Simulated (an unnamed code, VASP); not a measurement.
**Cross-check of Rb3SBr (antiperovskite type (invented)) between VASP and the unnamed code**

One calculation is typed for both programs; each brings its own data sets. How far apart do they land? The cell is generated by rule, not measured, and may not be a known phase. The cell is taken from a series of runs on this material, whose earlier steps may have relaxed, scaled, displaced or heated it; both programs get it as it stands.

Program: the unnamed code. Level of theory: plane waves, with VASP 6.6.1 beside it; LDA. Results are calculated unless marked as measured.

### 1. The starting structure

It takes space group Pm-3m (No. 221, cubic). Conventional cell: a = 6.080 Å, b = 6.080 Å, c = 6.080 Å, α = 90.00°, β = 90.00°, γ = 90.00°. Br has 12 Rb at 4.30 Å nearest. Nearest to S lie 6 Rb at 3.04 Å. Nearest to Rb lie 2 S at 3.04 Å and 8 Rb at 4.30 Å and 4 Br at 4.30 Å. Farther neighbours and most contacts between anions are not listed.

### 2. The unnamed code: relaxation of cell and atoms, LDA

The unnamed code runs on its default PAW (the set named soft_2) files.

The relaxed volume is the usual yardstick between codes: in a stiff, nearly cubic crystal its relative difference is about their pressure difference at one cell divided by the bulk modulus.

input.yaml

```yaml
crystal:
  lattice:
    - [6.0804357932, 0.0, 0.0]
    - [0.0, 6.0804357932, 0.0]
    - [0.0, 0.0, 6.0804357932]
  atoms:
    - { symbol: Br, position: [0.0, 0.0, 0.0] }
    - { symbol: S, position: [0.5, 0.5, 0.5] }
    - { symbol: Rb, position: [0.5, 0.5, 0.0] }
    - { symbol: Rb, position: [0.5, 0.0, 0.5] }
    - { symbol: Rb, position: [0.0, 0.5, 0.5] }
kpoints:
  mp_grid: { grid: [6, 6, 6] }
hamiltonian:
  xc: lda
scf:
  occupations: { method: gaussian, width: 0.02 }
output:
  forces: true
  stress: true
  eigenvalues: true
relax:
  adjacent_minimum: "off"
  f_tol: 0.005
  max_steps: 80
  cell: { stress_tol: 0.05 }
```

Started as:

```
dft run input.yaml --threads 4 --pin off --max-ram 9216MiB --backend cpu --events-out ev --progress --plain --runs-dir out
```

Numbers of over 12 decimals in the logs are rounded to 6 here.

The log of the run:

```text
Engine: dft, aarch64-unknown-linux-gnu
Pseudopotentials: kind: paw
Pseudopotential: Br, paw, valence charge 7, recommended cutoff 420 eV (normal), Br.paw
Pseudopotential: S, paw, valence charge 6, recommended cutoff 420 eV (normal), S.paw
Pseudopotential: Rb, paw, valence charge 9, recommended cutoff 420 eV (normal), Rb.paw
Functional definition: SPW92
  exchange = slater_x
  correlation = pw_c
Crystal: 5 atoms, lattice volume = 224.804 Å³
Basis set: ecut = 420 eV, 4385 PW (Γ)
Bands: 25, of which v1, the nominal top of the filled ones, is band 20 counted from 1 (19 counted from 0)
Symmetry: 48 space group operations
Space group: Pm-3m (ITA 221), of the structure as read, at distance tolerance 6.1e-5 Å
k-points: 20 of 216
Non-local potential: Br, projectors of the file, l = 0: 2, l = 1: 2, l = 2: 2
Non-local potential: S, projectors of the file, l = 0: 2, l = 1: 2, l = 2: 2
Non-local potential: Rb, projectors of the file, l = 0: 3, l = 1: 2, l = 2: 2
PAW form: soft (Blöchl's): semilocal exchange-correlation on the pseudo side does not see the compensation charge
PAW frozen core: Br, regenerated for the run's functional, and the local potential with it (the file was generated under x = pbe(κ = 0.804, μ = 0.219515), c = pbe(β = 0.066725))
PAW frozen core: S, regenerated for the run's functional, and the local potential with it (the file was generated under x = pbe(κ = 0.804, μ = 0.219515), c = pbe(β = 0.066725))
PAW frozen core: Rb, regenerated for the run's functional, and the local potential with it (the file was generated under x = pbe(κ = 0.804, μ = 0.219515), c = pbe(β = 0.066725))
PAW one-centre angular grid: Br, 110 points (default); XC on 64 Gauss nodes
PAW one-centre angular grid: S, 110 points (default); XC on 64 Gauss nodes
PAW one-centre angular grid: Rb, 110 points (default); XC on 64 Gauss nodes
Initial density: superposition of atomic densities (neutral atoms: chi_scale 0, normalization atom), corrected by the library's trained network
Initial wavefunctions: pseudopotential atomic-orbital guess
Functional: x = slater, c = lda
SCF iter   1: F=—  HF=-13081.353117 eV  |F-HF|=—  |Δ(HF+E_count)|=         —  Δρ=4.10e-3  dr2=2.78e-2  ethr=1.77e-3  ⟨swp⟩=9.2  Hψ=2709  notcnv=0
preconditioner: auto → Resta (q_TF=auto, 2.046 Å⁻¹)  ε∞=2.6  [insulator: Δε(μ)=0.918 eV  Ē_g=11.294 eV  σ=0.020 eV  W_gap=1.00  n_scr=26 (ndim 8)  ℏωp=14.4 eV  f_vac=0.123  D(μ)=0.00/eV (n_scr^D=0)  ε∞_Penn≈2.6]
SCF iter   2: F=—  HF=-13081.345584 eV  |F-HF|=—  |Δ(HF+E_count)|=   7.53e-3  Δρ=1.90e-3  dr2=5.86e-3  ethr=6.94e-5  ⟨swp⟩=2.8  Hψ=1040  notcnv=0  defer=18
SCF iter   3: F=—  HF=-13081.344199 eV  |F-HF|=—  |Δ(HF+E_count)|=   1.39e-3  Δρ=5.83e-4  dr2=9.13e-4  ethr=1.47e-5  ⟨swp⟩=2.2  Hψ=648  notcnv=0  defer=20
SCF iter   4: F=—  HF=-13081.344034 eV  |F-HF|=—  |Δ(HF+E_count)|=   1.65e-4  Δρ=1.15e-4  dr2=3.95e-5  ethr=2.28e-6  ⟨swp⟩=2.0  Hψ=626  notcnv=0  defer=20
SCF iter   5: F=—  HF=-13081.343992 eV  |F-HF|=—  |Δ(HF+E_count)|=   4.21e-5  Δρ=2.99e-5  dr2=3.93e-6  ethr=9.87e-8  ⟨swp⟩=2.0  Hψ=760  notcnv=0  defer=20
SCF iter   6: F=—  HF=-13081.343992 eV  |F-HF|=—  |Δ(HF+E_count)|=   6.82e-8  Δρ=1.25e-5  dr2=3.99e-7  ethr=9.82e-9  ⟨swp⟩=2.0  Hψ=823  notcnv=0  defer=20
SCF iter   7: F=-13081.343992 eV  HF=-13081.343992 eV  |F-HF|=8.74e-9  |Δ(HF+E_count)|=   2.32e-7  Δρ=1.92e-6  dr2=9.65e-9  ethr=2.50e-10  ⟨swp⟩=10.1  Hψ=2765  notcnv=0
SCF 1 converged in 7 iterations: F = -13081.343992 eV  dr2 = 9.65e-9
  greatest PAW one-centre occupation: 0.974 electrons in one spin orbital (limit 2), on the Rb atom at site 3 (counted from 0), in its partial waves of l = 0
relax step   1: F+E_penalty+E_count = -13081.34399207 eV  Δ(F+E_penalty+E_count) = +0.000e0 eV  max|allowed force component| = 1.270e-29 eV/Å  Δτ_max = 0.0000 Å  P = -0.015 GPa  Ω = 224.804 Å³  (7 SCF iters, dr2 threshold 1.00e-7 eV, accepted)
Initial density: handed on by an earlier stage of this run
Initial wavefunctions: pseudopotential atomic-orbital guess (no wavefunctions were taken with the density)
iter 1 solved again at ethr=9.57e-7 eV; its pass at ethr=3.10e-3 eV (dr2=3.83e-4 eV) is discarded
SCF iter   1: F=—  HF=-13081.344052 eV  |F-HF|=—  |Δ(HF+E_count)|=         —  Δρ=2.45e-6  dr2=1.26e-8  ethr=9.57e-7  ⟨swp⟩=4.5  Hψ=4354  notcnv=0
eigensolver tolerance schedule: the retry pair's looser diagonalisation over-reported the residual by 30268.17 of it (diagonalisation noise at an unbounded share of the residual, at the tolerance the schedule requests for it); recorded, not acted on — ethr = c·dr2/N_el stays at c = 1.0e-1
preconditioner: auto → Resta (q_TF=auto, 2.046 Å⁻¹)  ε∞=2.6  [insulator: Δε(μ)=0.986 eV  Ē_g=11.297 eV  σ=0.020 eV  W_gap=1.00  n_scr=26 (ndim 8)  ℏωp=14.4 eV  f_vac=0.110  D(μ)=0.00/eV (n_scr^D=0)  ε∞_Penn≈2.6]
SCF iter   2: F=—  HF=-13081.343992 eV  |F-HF|=—  |Δ(HF+E_count)|=   6.04e-5  Δρ=1.00e-6  dr2=2.74e-9  ethr=3.16e-11  ⟨swp⟩=3.8  Hψ=1432  notcnv=0
SCF iter   3: F=—  HF=-13081.343992 eV  |F-HF|=—  |Δ(HF+E_count)|=   3.62e-9  Δρ=4.57e-7  dr2=7.21e-10  ethr=6.85e-12  ⟨swp⟩=2.0  Hψ=559  notcnv=0
SCF iter   4: F=-13081.343992 eV  HF=-13081.343992 eV  |F-HF|=1.46e-11  |Δ(HF+E_count)|=   1.18e-9  Δρ=1.66e-7  dr2=4.35e-11  ethr=1.00e-12  ⟨swp⟩=4.2  Hψ=2428  notcnv=0
SCF 2 converged in 4 iterations: F = -13081.343992 eV  dr2 = 4.35e-11
  greatest PAW one-centre occupation: 0.974 electrons in one spin orbital (limit 2), on the Rb atom at site 4 (counted from 0), in its partial waves of l = 0
relax step   2: F+E_penalty+E_count = -13081.34399208 eV  Δ(F+E_penalty+E_count) = -1.332e-9 eV  max|allowed force component| = 1.546e-29 eV/Å  Δτ_max = 0.0000 Å  P = -0.015 GPa  Ω = 224.804 Å³  stress off target by 1.50e-2 GPa  SCF on the basis re-selected at this cell (its energy is not comparable with the rows above)  (4 SCF iters)
basis re-selected at this cell: Δ(F+E_penalty+E_count) = -1.332e-9 eV, ΔP = +0.000 GPa vs the last step (what re-selecting the basis moved, of the pressure what is left beyond the Pulay correction that the steps carried, after the strain that the cell walked since its last selection, with what the two solves' SCF thresholds leave and, on support functions, any second-order correction that the steps lacked; it is no m [...]
SCF converged after 4 iterations
Free energy (F): -13081.343992 eV
Harris-Foulkes:  -13081.343992 eV  (|F-HF|=1.46e-11)
Internal energy: -13081.343992 eV  (E = F + TS)
E sigma→0 (E₀):  -13081.343992 eV
Fermi energy:    2.969260 eV
--- Per-component energies (eV) ---
  E_band       = -319.586750
  E_kinetic    = 822.332091
  E_local      = -2320.525382  (includes V_loc(G=0)·N_el)
  E_nonlocal   = 633.510781
  E_hartree    = 642.855555
  E_xc         = -745.862036
  E_vxc        = -603.322501  (∫ρ·V_xc dr)
  E_paw        = -10300.346403  (= ΣΔE_a)
  E_vpaw       = -137.292834  (= ΣTr[D̂ρ^β])
  E_aug_tail   = -0.000003  (compensation charges beyond the density's cutoff)
  E_ewald      = -1814.482082
  E_core_change = 1.173486  (= ΣΔE_core)
  E_smearing   = -0.000000  (= −TS)
  E_closure    = 0.000000  (closes the sum)
  Σ components = -13081.343992   (vs F -13081.343992, Δ=0.00e0)
--- Forces (eV/Å), atoms counted from 1 ---
  atom   1  Br     0.00000000    -0.00000000     0.00000000
  atom   2  S      0.00000000    -0.00000000     0.00000000
  atom   3  Rb     0.00000000    -0.00000000    -0.00000000
  atom   4  Rb    -0.00000000    -0.00000000    -0.00000000
  atom   5  Rb     0.00000000     0.00000000    -0.00000000
  max |Σ_I F_I| component: 3.12e-29 eV/Å
--- Stress (GPa, compression-positive) ---
       -0.015000       0.000000       0.000000
        0.000000      -0.015000       0.000000
        0.000000       0.000000      -0.015000
  P = ⅓ Tr σ = -0.0150 GPa (-0.150 kbar)
--- Band table (eV; the first three rows and the last of 20) ---
  k-point 0: bands = [... 16 lower, 0.2337, 2.4759, 2.4759, 2.4759, 3.4622, 5.4566, 5.4566, 6.2490, ... 1 higher]
  k-point 1: bands = [... 16 lower, 0.2271, 2.1633, 2.4446, 2.4446, 3.7397, 5.5659, 5.6162, 6.3251, ... 1 higher]
  k-point 2: bands = [... 16 lower, 0.2139, 1.6562, 2.3858, 2.3858, 4.3430, 5.6250, 6.0364, 6.5193, ... 1 higher]
  k-point 19: bands = [... 16 lower, 0.1576, 1.2407, 1.2407, 1.2407, 5.9865, 6.3044, 6.3044, 6.3044, ... 1 higher]
--- Relaxed structure (1 steps of the walk, 1 accepted, 1 SCFs on fresh bases) ---
  F+E_penalty+E_count = -13081.34399208 eV   max|allowed force component| = 1.546e-29 eV/Å   (the final SCF, on the basis selected at the relaxed cell)
  cell:  # Å, volume = 224.8040 Å³
    - [6.0804357932, 0.0, 0.0]
    - [0.0, 6.0804357932, 0.0]
    - [0.0, 0.0, 6.0804357932]
  atoms:
    - { symbol: Br, position: [0.0, 0.0, 0.0] }
    - { symbol: S, position: [0.5, 0.5, 0.5] }
    - { symbol: Rb, position: [0.5, 0.5, 0.0] }
    - { symbol: Rb, position: [0.5, 0.0, 0.5] }
    - { symbol: Rb, position: [0.0, 0.5, 0.5] }
```

It took 3.9 s on 4 threads of Arm Neoverse V2, shared host; peak memory 0.52 GiB.

Reading the cycles: dr2 is the Hartree energy of the density residual (eV), the measure of convergence; HF is the Harris–Foulkes estimate of the energy, which meets the free energy F at convergence.

[end of part 1 of 2]

[Lines on the potential files, build, host, timing and source positions are cut from VASP's logs without a mark.]

[Logs are printed without paths, hosts, clocks, repeated set-up lines and the standing remarks that a program may print on its own settings, such as how far it seeks lower states.]

[Hosts, paths, dates, database ids (printed as entryN), source tags and the programs' standing remarks are cut or masked in the printed files.]

[VASP runs that did not converge can be left out without a line of their own.]
